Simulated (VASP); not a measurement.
VASP runs on CaSe (space group Fm-3m) share one base input (HSE06 screened hybrid, plane waves, VASP's PBE PAW potentials (set 64)) and change the settings named in each case.

KPOINTS:
```
Automatic mesh
0
G
5 5 5
```

### INCAR
```
# general
SYSTEM    =  CaSe
PREC      =  Accurate
ENCUT     =  300   # plane-wave cut-off (eV)
LREAL     =  .False.
LASPH     =  .True.
ISYM      =  3

# electronic loop
EDIFF     =  1E-6
NELM      =  100   # most electronic steps
ALGO      =  Normal   # blocked Davidson
LMAXMIX   =  4   # l cut-off of mixed one-centre charges

# smearing
ISMEAR    =  0   # Gaussian
SIGMA     =  0.01

# functional
GGA       =  PE   # PBE
LHFCALC   =  .True.
AEXX      =  0.25
HFSCREEN  =  0.2   # 1/Angstrom
PRECFOCK  =  Fast

# ions
ISIF      =  2   # forces and stress, cell fixed

# output
LWAVE     =  .False.
LCHARG    =  .False.
```

**POSCAR**
```
CaSe
4.1824910
  0.0000000000   0.7071068414   0.7071068414
  0.7071068414   0.0000000000   0.7071068414
  0.7071068414   0.7071068414   0.0000000000
Ca Se
1 1
Cartesian
  0.0000000000   0.0000000000   0.0000000000
  0.7071068414   0.7071068414   0.7071068414
```

POTCAR, in this order: Ca_sv Se (PBE.64 set). Program: vasp_std.

| change | E(σ→0) (eV/atom) | pressure (GPa) |
|---|---|---|
| base run | -5.3554 | 0.72 |
| AEXX removed, HFSCREEN removed, ISYM removed, LHFCALC removed, PRECFOCK removed | -4.7421 | 1.20 |
| HFRCUT = -1, HFSCREEN removed | -5.6142 | 0.70 |
| KPOINTS 1×1×1 Γ-centred mesh | -1.1343 | 33.73 |
| KPOINTS 2×2×2 Γ-centred mesh | -5.0734 | 3.35 |
| KPOINTS 3×3×3 Γ-centred mesh | -5.3194 | 1.13 |
| KPOINTS 4×4×4 Γ-centred mesh | -5.3502 | 0.80 |
| ENCUT = 345 | -5.3529 | 0.76 |
| ENCUT = 270 | -5.3579 | 0.72 |
| EDIFF = 1E-05 | -5.3554 | 0.74 |
 Energies of different potentials or functionals have different zeros.

Left out are runs that ran out of time, are held back, or changed the cell or the kind of run, fixed moments of cells without a moment, rows past the twelfth, gaps on odd meshes, pressures of charged cells and columns that move by less than the noise.

The structure comes from a computed database's CaSe entry; how it stands against other phases isn't given here. The cell was not relaxed at this level, its lattice was scaled by up to 2.5 %.
